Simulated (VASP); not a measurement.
Computed with PBE GGA, VASP's PBE PAW potentials (set 64) (plane waves; VASP).

VASP input:

**INCAR**
```
SYSTEM = Fe16
PREC = Normal
ENCUT = 400
EDIFF = 1E-6
NELM = 100
ALGO = Normal
LREAL = .FALSE.
LASPH = .TRUE.
ISMEAR = 1
SIGMA = 0.1
GGA = PE
LMAXMIX = 4
ISPIN = 2
MAGMOM = 2.5 2.5 2.5 2.5 2.5 2.5 2.5 2.5 2.5 2.5 2.5 2.5 2.5 2.5 2.5 2.5
LORBIT = 11
LWAVE = .FALSE.
LCHARG = .FALSE.
NELMIN = 4
LDIPOL = .TRUE.
IDIPOL = 3
DIPOL = 0.5 0.5 0.5
LVHAR = .TRUE.
```

File KPOINTS:
```
Automatic mesh
0
Gamma
 6 7 1
0 0 0
```

File POSCAR:
```
Fe16
1
    5.6674620816     0.0000000000     0.0000000000
    2.8337310408     4.0075009450     0.0000000000
    0.0000000000     0.0000000000    19.8343291717
Fe
16
Direct
  0.7500000000   0.5000000000   0.3485909241
  0.2500000000   0.5000000000   0.3485909241
  0.7500000000   0.0000000000   0.3485909241
  0.2500000000   0.0000000000   0.3485909241
  1.0000000000   0.0000000000   0.4489112617
  0.5000000000   0.0000000000   0.4489112617
  1.0000000000   0.5000000000   0.4489112617
  0.5000000000   0.5000000000   0.4489112617
  0.7500000000   0.5000000000   0.5510887383
  0.2500000000   0.5000000000   0.5510887383
  0.7500000000   1.0000000000   0.5510887383
  0.2500000000   1.0000000000   0.5510887383
  0.0000000000   0.0000000000   0.6514090759
  0.5000000000   1.0000000000   0.6514090759
  0.0000000000   0.5000000000   0.6514090759
  0.5000000000   0.5000000000   0.6514090759
```

POTCAR, in this order: Fe (PBE.64 set). Program: vasp_std. Read from the step before: WAVECAR.

The resulting files:

OUTCAR:
```
 ion  position               nearest neighbor table
   1  0.750  0.500  0.349-   7 2.44   8 2.44   3 2.45   3 2.45   4 2.45   4 2.45   5 2.82   6 2.82
                             2 2.83   2 2.83
   2  0.250  0.500  0.349-   7 2.44   8 2.44   4 2.45   3 2.45   4 2.45   3 2.45   6 2.82   5 2.82
                             1 2.83   1 2.83
   3  0.750  0.000  0.349-   5 2.44   6 2.44   1 2.45   1 2.45   2 2.45   2 2.45   7 2.82   8 2.82
                             4 2.83   4 2.83
   4  0.250  0.000  0.349-   5 2.44   6 2.44   2 2.45   1 2.45   2 2.45   1 2.45   8 2.82   7 2.82
                             3 2.83   3 2.83
   5  0.000  0.000  0.449-   3 2.44   4 2.44   7 2.45   7 2.45   8 2.45   8 2.45  12 2.47  11 2.47
                             2 2.82   1 2.82   6 2.83   6 2.83   9 2.85  10 2.85
   6  0.500  0.000  0.449-   3 2.44   4 2.44   8 2.45   7 2.45   8 2.45   7 2.45  12 2.47  11 2.47
                             1 2.82   2 2.82   5 2.83   5 2.83  10 2.85   9 2.85
   7  0.000  0.500  0.449-   1 2.44   2 2.44   5 2.45   5 2.45   6 2.45   6 2.45  10 2.47   9 2.47
                             4 2.82   3 2.82   8 2.83   8 2.83  11 2.85  12 2.85
   8  0.500  0.500  0.449-   1 2.44   2 2.44   6 2.45   5 2.45   6 2.45   5 2.45  10 2.47   9 2.47
                             3 2.82   4 2.82   7 2.83   7 2.83  12 2.85  11 2.85
   9  0.750  0.500  0.551-  15 2.44  16 2.44  11 2.45  11 2.45  12 2.45  12 2.45   7 2.47   8 2.47
                            13 2.82  14 2.82  10 2.83  10 2.83   5 2.85   6 2.85
  10  0.250  0.500  0.551-  15 2.44  16 2.44  12 2.45  11 2.45  12 2.45  11 2.45   7 2.47   8 2.47
                            14 2.82  13 2.82   9 2.83   9 2.83   6 2.85   5 2.85
  11  0.750  0.000  0.551-  13 2.44  14 2.44   9 2.45   9 2.45  10 2.45  10 2.45   5 2.47   6 2.47
                            15 2.82  16 2.82  12 2.83  12 2.83   7 2.85   8 2.85
  12  0.250  0.000  0.551-  13 2.44  14 2.44  10 2.45   9 2.45  10 2.45   9 2.45   5 2.47   6 2.47
                            16 2.82  15 2.82  11 2.83  11 2.83   8 2.85   7 2.85
...
```

OSZICAR:
```
       N       E                     dE             d eps       ncg     rms          rms(c)
DAV:   1    -0.124922945515E+03   -0.12492E+03   -0.26032E-03 15192   0.704E-01    0.542E-01
DAV:   2    -0.125018219136E+03   -0.95274E-01   -0.21818E-01 14072   0.587E+00    0.404E+00
DAV:   3    -0.124918796251E+03    0.99423E-01   -0.12420E-01 13568   0.508E+00    0.183E-01
DAV:   4    -0.124920699390E+03   -0.19031E-02   -0.50117E-03 11128   0.366E-01    0.653E-02
DAV:   5    -0.124920933392E+03   -0.23400E-03   -0.19634E-04  8984   0.105E-01    0.252E-02
DAV:   6    -0.124920940722E+03   -0.73301E-05   -0.40184E-06  8048   0.239E-02    0.822E-03
DAV:   7    -0.124920942474E+03   -0.17517E-05   -0.24186E-06  6744   0.810E-03    0.800E-03
DAV:   8    -0.124920943067E+03   -0.59331E-06   -0.18473E-07  4792   0.237E-03
   1 F= -.12492094E+03 E0= -.12492152E+03  d E =0.171629E-02  mag=    39.4244
```

**OUTCAR**
```
------------------------ aborting loop because EDIFF is reached ----------------------------------------
  FORCE on cell =-STRESS in cart. coord.  units (eV):
  Direction    XX          YY          ZZ          XY          YZ          ZX
  --------------------------------------------------------------------------------------
  Total       -4.7201768     -4.2303160     -0.1973797      0.0000000      0.0000000      0.0000000
  in kB      -16.7876180    -15.0453959     -0.7019939      0.0000000      0.0000000      0.0000000
  external PRESSURE =     -10.8450026 kB  Pullay stress =       0.0000000 kB
  volume of cell :      450.48
      direct lattice vectors                 reciprocal lattice vectors
     5.667462082  0.000000000  0.000000000     0.176445821 -0.124766034  0.000000000
     2.833731041  4.007500945  0.000000000     0.000000000  0.249532068  0.000000000
     0.000000000  0.000000000 19.834329172     0.000000000  0.000000000  0.050417637
 POSITION                                       TOTAL-FORCE (eV/Angst)
 -----------------------------------------------------------------------------------
      5.66746      2.00375      6.91407        -0.000000     -0.000000     -0.011827
      2.83373      2.00375      6.91407         0.000000     -0.000000     -0.011827
      4.25060      0.00000      6.91407         0.000000      0.000000     -0.011827
      1.41687      0.00000      6.91407         0.000000     -0.000000     -0.011827
      0.00000      0.00000      8.90385         0.000000      0.000000     -0.012492
      2.83373      0.00000      8.90385        -0.000000      0.000000     -0.012492
      1.41687      2.00375      8.90385        -0.000000      0.000000     -0.012492
      4.25060      2.00375      8.90385         0.000000     -0.000000     -0.012492
      5.66746      2.00375     10.93048         0.000000      0.000000      0.012492
      2.83373      2.00375     10.93048        -0.000000     -0.000000      0.012492
      4.25060      0.00000     10.93048        -0.000000     -0.000000      0.012492
      1.41687      0.00000     10.93048         0.000000      0.000000      0.012492
      0.00000      0.00000     12.92026        -0.000000     -0.000000      0.011827
      2.83373      0.00000     12.92026         0.000000      0.000000      0.011827
      1.41687      2.00375     12.92026         0.000000      0.000000      0.011827
      4.25060      2.00375     12.92026        -0.000000     -0.000000      0.011827
 -----------------------------------------------------------------------------------
    total drift:                                0.000000      0.000000      0.000000
  FREE ENERGIE OF THE ION-ELECTRON SYSTEM (eV)
  ---------------------------------------------------
  free  energy   TOTEN  =      -124.9209430670 eV

  energy  without entropy=     -124.9226593546  energy(sigma->0) =     -124.92151516

 total charge

# of ion       s       p       d       tot
------------------------------------------
    1        0.477   0.400   6.219   7.096
    2        0.477   0.400   6.219   7.096
    3        0.477   0.400   6.219   7.096
    4        0.477   0.400   6.219   7.096
    5        0.483   0.529   6.251   7.262
    6        0.483   0.529   6.251   7.262
    7        0.483   0.529   6.251   7.262
    8        0.483   0.529   6.251   7.262
    9        0.483   0.529   6.251   7.262
   10        0.483   0.529   6.251   7.262
   11        0.483   0.529   6.251   7.262
   12        0.483   0.529   6.251   7.262
   13        0.477   0.400   6.219   7.096
   14        0.477   0.400   6.219   7.096
   15        0.477   0.400   6.219   7.096
   16        0.477   0.400   6.219   7.096
--------------------------------------------------
tot          7.676   7.433  99.756 114.864

 magnetization (x)

# of ion       s       p       d       tot
------------------------------------------
    1       -0.006  -0.016   2.584   2.562
    2       -0.006  -0.016   2.584   2.562
    3       -0.006  -0.016   2.584   2.562
    4       -0.006  -0.016   2.584   2.562
    5       -0.016  -0.055   2.387   2.316
    6       -0.016  -0.055   2.387   2.316
    7       -0.016  -0.055   2.387   2.316
    8       -0.016  -0.055   2.387   2.316
    9       -0.016  -0.055   2.387   2.316
   10       -0.016  -0.055   2.387   2.316
   11       -0.016  -0.055   2.387   2.316
   12       -0.016  -0.055   2.387   2.316
   13       -0.006  -0.016   2.584   2.562
   14       -0.006  -0.016   2.584   2.562
   15       -0.006  -0.016   2.584   2.562
   16       -0.006  -0.016   2.584   2.562
--------------------------------------------------
tot         -0.173  -0.569  39.768  39.026
```
(Selected blocks of OUTCAR.)

The cell is a thin slab with vacuum, built from Fe (bcc): (110) face.
